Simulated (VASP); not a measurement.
# HfOs in VASP: a series of runs

One slab, HfOs, is run at these levels: PBE; tasks: single point.

Everything below comes from runs of VASP 6.6.1. Logs are shortened: lines on timing, memory, paths and dates and some standing lists are left out, and cuts for length are marked.

## Step 1: The slab as given

The cell holds a slab with vacuum, 6 atoms: a = 3.382 Å, b = 4.625 Å, c = 14.110 Å, α = 90.00°, β = 90.00°, γ = 88.35°.

The cell was built by a generator and needn't be a form met in nature.

## Step 2: Single point, PBE

Input file INCAR:

```
PREC = Accurate ; ENCUT = 520
EDIFF = 1E-6 ; ISMEAR = 1
SIGMA = 0.15 ; LREAL = F
LASPH = T ; NELM = 100
ALGO = Normal ; ISIF = 2
LWAVE = F ; LCHARG = F
GGA = PE ; NBANDS = 36
```

Input file KPOINTS:

```
Automatic mesh
0
Gamma
  4 3 1
```

Input file POSCAR:

```
HfOs
1.0
    3.3822710000      0.0000000000      0.0000000000
    0.1330420000      4.6227220000      0.0000000000
    0.0000000000      0.0000000000     14.1097480000
Os Hf
3 3
Direct
    0.4736411962      0.7360767098      0.0846651549
    0.4994852050      0.2323001470      0.2358181734
    0.5146536211      0.7197575368      0.3999159305
    1.0006238791      0.2462521000      0.0809059099
    0.0049203791      0.7345044759      0.2393399230
    0.0306948159      0.2206206646      0.3883489627
```

Potentials or basis: VASP PAW PBE potentials, release 64 (Os, Hf_pv).

Command:

```console
$ cat potpaw_PBE.64/Os/POTCAR potpaw_PBE.64/Hf_pv/POTCAR > POTCAR
$ mpirun -np 1 vasp_std > vasp.out
```

OUTCAR:

```text
PREC = Accurate
   ENCUT = 520
   EDIFF = 1E-6
   ISMEAR = 1
   LREAL = F
   LASPH = T
   NELM = 100
   ISIF = 2
   GGA = PE

 ion  position               nearest neighbor table
   1  0.474  0.736  0.085-   5 2.70   4 2.81   4 2.81   5 2.83   4 2.84   4 3.00   2 3.14   2 3.16

   2  0.499  0.232  0.236-   6 2.67   4 2.76   4 2.77   6 2.80   5 2.82   5 2.83   5 2.88   5 2.92
                             1 3.14   1 3.16   3 3.23   3 3.31
   3  0.515  0.720  0.400-   6 2.80   5 2.81   5 2.85   6 2.86   6 2.87   6 2.94   2 3.23   2 3.31

   4  0.001  0.246  0.081-   2 2.76   2 2.77   1 2.81   1 2.81   1 2.84   1 3.00   5 3.18   5 3.26

   5  0.005  0.735  0.239-   1 2.70   3 2.81   2 2.82   1 2.83   2 2.83   3 2.85   2 2.88   2 2.92
                             6 3.08   6 3.17   4 3.18   4 3.26
   6  0.031  0.221  0.388-   2 2.67   3 2.80   2 2.80   3 2.86   3 2.87   3 2.94   5 3.08   5 3.17

  LATTYP: Found a simple monoclinic cell.
 ALAT       =     3.3822710000
 B/A-ratio  =     4.1716787330
 C/A-ratio  =     1.3673168350
 COS(beta)  =    -0.0287681015

  Lattice vectors:

 A1 = (   3.3822710000,   0.0000000000,   0.0000000000)
 A2 = (   0.0000000000,   0.0000000000,  14.1097480000)
 A3 = (  -0.1330420000,  -4.6227220000,   0.0000000000)

Analysis of symmetry for initial positions (statically):
=====================================================================
 Subroutine PRICEL returns:
 Original cell was already a primitive cell.

 Routine SETGRP: Setting up the symmetry group for a
 simple monoclinic supercell.

 Subroutine GETGRP returns: Found  1 space group operations
 (whereof  1 operations were pure point group operations)
 out of a pool of  4 trial point group operations.

The static configuration has the point symmetry C_1 .

Analysis of symmetry for dynamics (positions and initial velocities):
=====================================================================
 Subroutine PRICEL returns:
 Original cell was already a primitive cell.

 Routine SETGRP: Setting up the symmetry group for a
 simple monoclinic supercell.

 Subroutine GETGRP returns: Found  1 space group operations
 (whereof  1 operations were pure point group operations)
 out of a pool of  4 trial point group operations.

The dynamic configuration has the point symmetry C_1 .

 Subroutine INISYM returns: Found  1 space group operations
 (whereof  1 operations are pure point group operations),
 and found     1 'primitive' translations

----------------------------------------------------------------------------------------

                                     Primitive cell

  volume of cell :     220.6101

  direct lattice vectors                    reciprocal lattice vectors
     3.382271000  0.000000000  0.000000000     0.295659337 -0.008509080  0.000000000
     0.133042000  4.622722000  0.000000000     0.000000000  0.216322764  0.000000000
     0.000000000  0.000000000 14.109748000     0.000000000  0.000000000  0.070872988

  length of vectors
     3.382271000  4.624636079 14.109748000     0.295781757  0.216322764  0.070872988

  position of ions in fractional coordinates (direct lattice)
     0.473641196  0.736076710  0.084665155
     0.499485205  0.232300147  0.235818173
     0.514653621  0.719757537  0.399915931
     0.000623879  0.246252100  0.080905910
     0.004920379  0.734504476  0.239339923
     0.030694816  0.220620665  0.388348963

  ion indices of the primitive-cell ions
   primitive index   ion index
                 1           1
                 2           2
                 3           3
                 4           4
                 5           5
                 6           6

----------------------------------------------------------------------------------------

 KPOINTS: Automatic mesh

Automatic generation of k-mesh.
 Grid dimensions read from file:
 generate k-points for:    4    3    1

 Generating k-lattice:

  Cartesian coordinates                     Fractional coordinates (reciprocal lattice)
     0.073914834 -0.002127270  0.000000000     0.250000000  0.000000000  0.000000000
     0.000000000  0.072107588  0.000000000     0.000000000  0.333333333  0.000000000
     0.000000000  0.000000000  0.070872988     0.000000000  0.000000000  1.000000000

  Length of vectors
     0.073945439  0.072107588  0.070872988

  Shift w.r.t. Gamma in fractional coordinates (k-lattice)
     0.000000000  0.000000000  0.000000000

 Subroutine IBZKPT returns following result:
 ===========================================

 Found      7 irreducible k-points:

 Following reciprocal coordinates:
            Coordinates               Weight
  0.000000  0.000000  0.000000      1.000000
  0.250000  0.000000  0.000000      2.000000
  0.500000  0.000000  0.000000      1.000000
  0.000000  0.333333  0.000000      2.000000
  0.250000  0.333333  0.000000      2.000000
  0.500000  0.333333  0.000000      2.000000
 -0.250000  0.333333  0.000000      2.000000
   k-points           NKPTS =      7   k-points in BZ     NKDIM =      7   number of bands    NBANDS=     36
   number of dos      NEDOS =    301   number of ions     NIONS =      6
   total plane-waves  NPLWV = 108864
   dimension x,y,z NGX =    28 NGY =   36 NGZ =  108
   dimension x,y,z NGXF=    56 NGYF=   72 NGZF=  216
   ions per type =               3   3
   NGX,Y,Z   is equivalent  to a cutoff of  13.76, 12.94, 12.72 a.u.
   NGXF,Y,Z  is equivalent  to a cutoff of  27.53, 25.88, 25.45 a.u.
 SYSTEM =  unknown system
   PREC   = accura    normal or accurate (medium, high low for compatibility)
   ISTART =      0    job   : 0-new  1-cont  2-samecut
   ICHARG =      2    charge: 1-file 2-atom 10-const
   ISPIN  =      1    spin polarized calculation?
   LNONCOLLINEAR =      F non collinear calculations
   LSORBIT =      F    spin-orbit coupling
   LASPH  =      T    aspherical Exc in radial PAW
   ENCUT  =  520.0 eV  38.22 Ry    6.18 a.u.   6.29  8.60 26.23*2*pi/ulx,y,z
   NELM   =    100;   NELMIN=  2; NELMDL= -5     # of ELM steps
   EDIFF  = 0.1E-05   stopping-criterion for ELM
   LREAL  =      F    real-space projection
   EDIFFG = 0.1E-04   stopping-criterion for IOM
   NSW    =      0    number of steps for IOM
   IBRION =     -1    ionic relax: 0-MD 1-quasi-New 2-CG
   NFREE  =      0    steps in history (QN), initial steepest desc. (CG)
   ISIF   =      2    stress and relaxation
   ISYM   =      2    0-nonsym 1-usesym 2-fastsym
   POTIM  = 0.5000    time-step for ionic-motion
   TEBEG  =    0.0;   TEEND  =   0.0 temperature during run
   PSTRESS=    0.0 pullay stress
   NELECT =      54.0000    total number of electrons
   NUPDOWN=      -1.0000    fix difference up-down
   EMIN   =  10.00;   EMAX   =-10.00  energy-range for DOS
   EFERMI =   0.00;   METHOD = LEGACY
   ISMEAR =     1;   SIGMA  =   0.15  broadening in eV -4-tet -1-fermi 0-gaus
   EFERMI_NEDOS =   21; number of points for ismear=-14 and -15
   IALGO  =     38    algorithm
   IMIX   =      4    mixing-type and parameters
     AMIX     =   0.40;   BMIX     =  1.00
     AMIX_MAG =   1.60;   BMIX_MAG =  1.00
  volume/ion in A,a.u.               =      36.77       248.13
  Fermi-wavevector in a.u.,A,eV,Ry     =   1.024073  1.935217 14.268778  1.048726
  Thomas-Fermi vector in A             =   2.157841
   LORBIT       =      0    0 simple, 1 ext, 2 COOP (PROOUT), +10 PAW based schemes
   GGA     = PE    functional components
   LHFCALC =     F    Hartree Fock is set to
   AEXX    =    0.0000 exact exchange contribution
   IVDW    =     0    specifies the selected vdW correction
   LEPSILON=     F    determine dielectric tensor
   LRPA    =     F    only Hartree local field effects (RPA)
 non-spin polarized calculation
 Methfessel and Paxton  Order N= 1 SIGMA  =   0.15
  energy-cutoff  :      520.00
  volume of cell :      220.61
 maximum number of plane-waves:      5961
 NGX is ok and might be reduce to    28
   NGX = 13   NGY = 17   NGZ = 53

 number of electron      54.0000002 magnetization

 Free energy of the ion-electron system (eV)
  ---------------------------------------------------
  ext. energy  EPLUGINS =         0.00000000
  ---------------------------------------------------
  free energy    TOTEN  =       -62.08001573 eV

  energy without entropy =      -62.07934580  energy(sigma->0) =      -62.07979242

 E-fermi :   0.8047     XC(G=0):  -7.3381

 val. band max:        0.7202668652   @ k =   0.2500   0.0000   0.0000
 cond. band min:       0.8228221971   @ k =   0.0000   0.0000   0.0000
 fundamental gap:      0.1025553320
 Fermi energy:         0.8046744119

 k-point     1 :       0.0000    0.0000    0.0000
  band No.  band energies     occupation
      1     -30.0817      2.00000
      2     -30.0698      2.00000
      3     -29.9164      2.00000
      4     -29.8497      2.00000
      5     -29.7552      2.00000
      6     -29.7171      2.00000
[... 28 lines left out ...]
     35       3.6731     -0.00000
     36       3.9059      0.00000

 k-point     2 :       0.2500    0.0000    0.0000
  band No.  band energies     occupation
      1     -30.0765      2.00000
      2     -30.0554      2.00000
      3     -29.9143      2.00000
      4     -29.8721      2.00000
      5     -29.8467      2.00000
      6     -29.8330      2.00000
[... 28 lines left out ...]
     35       3.5849     -0.00000
     36       3.7564     -0.00000

 k-point     3 :       0.5000    0.0000    0.0000
  band No.  band energies     occupation
      1     -30.0735      2.00000
      2     -30.0385      2.00000
      3     -29.9878      2.00000
      4     -29.9451      2.00000
      5     -29.9121      2.00000
      6     -29.8436      2.00000
[... 28 lines left out ...]
     35       3.1958     -0.00000
     36       3.5329     -0.00000

 k-point     4 :       0.0000    0.3333    0.0000
  band No.  band energies     occupation
      1     -30.1167      2.00000
      2     -30.0595      2.00000
      3     -29.9267      2.00000
      4     -29.8745      2.00000
      5     -29.7579      2.00000
      6     -29.7200      2.00000
[... 28 lines left out ...]
     35       3.1130     -0.00000
     36       3.4320     -0.00000

 k-point     5 :       0.2500    0.3333    0.0000
  band No.  band energies     occupation
      1     -30.0964      2.00000
      2     -30.0559      2.00000
      3     -29.9090      2.00000
      4     -29.8671      2.00000
      5     -29.8588      2.00000
      6     -29.8272      2.00000
[... 28 lines left out ...]
     35       3.3476     -0.00000
     36       3.6094     -0.00000

 k-point     6 :       0.5000    0.3333    0.0000
  band No.  band energies     occupation
      1     -30.0763      2.00000
      2     -30.0530      2.00000
      3     -29.9770      2.00000
      4     -29.9353      2.00000
      5     -29.8934      2.00000
      6     -29.8448      2.00000
[... 28 lines left out ...]
     35       3.8573      0.00000
     36       4.2344      0.00000

 k-point     7 :      -0.2500    0.3333    0.0000
  band No.  band energies     occupation
      1     -30.0964      2.00000
      2     -30.0570      2.00000
      3     -29.9122      2.00000
      4     -29.8690      2.00000
      5     -29.8610      2.00000
      6     -29.8295      2.00000
[... 28 lines left out ...]
     35       3.3467     -0.00000
     36       3.4242     -0.00000

------------------------ aborting loop because EDIFF is reached ----------------------------------------

  FORCE on cell =-STRESS in cart. coord.  units (eV):
  Direction    XX          YY          ZZ          XY          YZ          ZX
  --------------------------------------------------------------------------------------
  -------------------------------------------------------------------------------------
  Total      -14.7224729     -5.2223063      0.8673025     -1.0667327      1.1684381     -1.0140487
  in kB     -106.9217136    -37.9269123      6.2987700     -7.7471281      8.4857619     -7.3645120
  external PRESSURE =     -46.1832853 kB  Pullay stress =       0.0000000 kB

 VOLUME and BASIS-vectors are now :
 -----------------------------------------------------------------------------
  energy-cutoff  :      520.00
  volume of cell :      220.61
      direct lattice vectors                 reciprocal lattice vectors
     3.382271000  0.000000000  0.000000000     0.295659337 -0.008509080  0.000000000
     0.133042000  4.622722000  0.000000000     0.000000000  0.216322764  0.000000000
     0.000000000  0.000000000 14.109748000     0.000000000  0.000000000  0.070872988

 POSITION                                       TOTAL-FORCE (eV/Angst)
 -----------------------------------------------------------------------------------
      1.69991      3.40268      1.19460         0.392448     -0.020706      0.584465
      1.72030      1.07386      3.32734         0.310730      0.116481      0.160788
      1.83646      3.32724      5.64271         0.066448     -0.037453     -1.418169
      0.03487      1.13836      1.14156        -0.212328     -0.217758     -0.923234
      0.11436      3.39541      3.37703        -0.192385     -0.186171     -0.014456
      0.13317      1.01987      5.47951        -0.364913      0.345608      1.610607
 -----------------------------------------------------------------------------------
    total drift:                               -0.000197      0.000179     -0.002121

  FREE ENERGIE OF THE ION-ELECTRON SYSTEM (eV)
  ---------------------------------------------------
  free  energy   TOTEN  =       -62.0800157269 eV

  energy  without entropy=      -62.0793458008  energy(sigma->0) =      -62.07979242
```

It took 2.4 min on 1 thread of Intel Xeon Platinum 8488C (Sapphire Rapids), shared host; peak memory 0.32 GiB.

Results:

| Property | Result |
| --- | --- |
| Free energy | -62.0800 eV |
| Largest force | 1.687 eV/Å |
| Band gap on the k mesh | none (metal or under the smearing width) |

Forces on the atoms (eV/Å):
```
Os   0.392 -0.021  0.584
Os   0.311  0.116  0.161
Os   0.066 -0.037 -1.418
Hf  -0.212 -0.218 -0.923
Hf  -0.192 -0.186 -0.014
Hf  -0.365  0.346  1.611
```

Levels at points of the mesh, in eV from the Fermi level:
| k point | band 23 | band 24 | band 25 | band 26 | band 27 | band 28 | band 29 | band 30 | band 31 | band 32 |
| --- | --- | --- | --- | --- | --- | --- | --- | --- | --- | --- |
| (0.00, 0.00, 0.00) | -1.00 | -0.79 | -0.61 | -0.55 | 0.02 | 1.04 | 1.59 | 1.78 | 2.15 | 2.36 |
| (0.50, 0.00, 0.00) | -1.38 | -1.08 | -1.01 | -0.36 | -0.13 | 0.07 | 0.18 | 0.32 | 0.36 | 1.01 |

Caveat: the k mesh is coarse (spacing up to 0.46 Å⁻¹), so the values aren't converged. The run has no spin-orbit coupling, so splittings on Hf, Os are missing.

## Step 3: Single point, PBE

Input file INCAR:

```
SYSTEM = HfOs
PREC     = Accurate       ! precision mode
ENCUT    = 520            ! plane-wave cutoff, eV
EDIFF    = 1E-6           ! SCF threshold, eV
ISMEAR   = 1              ! smearing method
SIGMA    = 0.15           ! smearing width, eV
LREAL    = .False.        ! projectors in reciprocal space
LASPH    = .True.         ! aspherical terms in the spheres
NELM     = 100            ! most SCF steps
ALGO     = Fast           ! electronic algorithm
ISIF     = 2              ! what is computed and relaxed
LWAVE    = .False.        ! write WAVECAR
LCHARG   = .False.        ! write CHGCAR
GGA      = PE             ! functional
NBANDS   = 36             ! bands
```

Input file KPOINTS:

```
regular mesh
0
Gamma
  4 3 1
  0 0 0
```

Input file POSCAR:

```
HfOs
1.0
    3.3822710000      0.0000000000      0.0000000000
    0.1330420000      4.6227220000      0.0000000000
    0.0000000000      0.0000000000     14.1097480000
Os Hf
3 3
Direct
    0.4704382397      0.7391980309      0.0888752230
    0.5084047841      0.2393472937      0.2365201703
    0.5183277682      0.7199758065      0.3931631522
    1.0001781536      0.2480227018      0.0759425328
    0.0022912361      0.7226696738      0.2391854908
    0.0237615533      0.2196147638      0.3954285364
```

Potentials or basis: VASP PAW PBE potentials, release 64 (Os, Hf_pv).

Command:

```console
$ cat potpaw_PBE.64/Os/POTCAR potpaw_PBE.64/Hf_pv/POTCAR > POTCAR
$ mpirun -np 1 vasp_std > vasp.out
```

Run time: 1.8 min. Hardware: 1 thread of Intel Xeon Platinum 8488C (Sapphire Rapids), shared host; peak memory 0.33 GiB.

Results (log left out):

```yaml
Free_energy: -62.2829 eV
Largest_force: 0.775 eV/Å
Band_gap_on_the_k_mesh: none (metal or under the smearing width)
```

Forces in eV/Å, atoms in the order of the input:
```
Os   0.543 -0.006 -0.477
Os   0.031 -0.704  0.103
Os  -0.080  0.031 -0.266
Hf  -0.223 -0.269  0.126
Hf  -0.142  0.759  0.070
Hf  -0.129  0.190  0.443
```

Levels at points of the mesh, in eV from the Fermi level:
| k point | band 25 | band 26 | band 27 | band 28 | band 29 | band 30 |
| --- | --- | --- | --- | --- | --- | --- |
| (0.00, 0.00, 0.00) | -0.64 | -0.61 | 0.07 | 1.14 | 1.45 | 1.63 |
| (0.50, 0.00, 0.00) | -0.79 | -0.58 | -0.25 | -0.22 | 0.14 | 0.46 |

Caveat: the k mesh is coarse (spacing up to 0.46 Å⁻¹), so the values aren't converged.
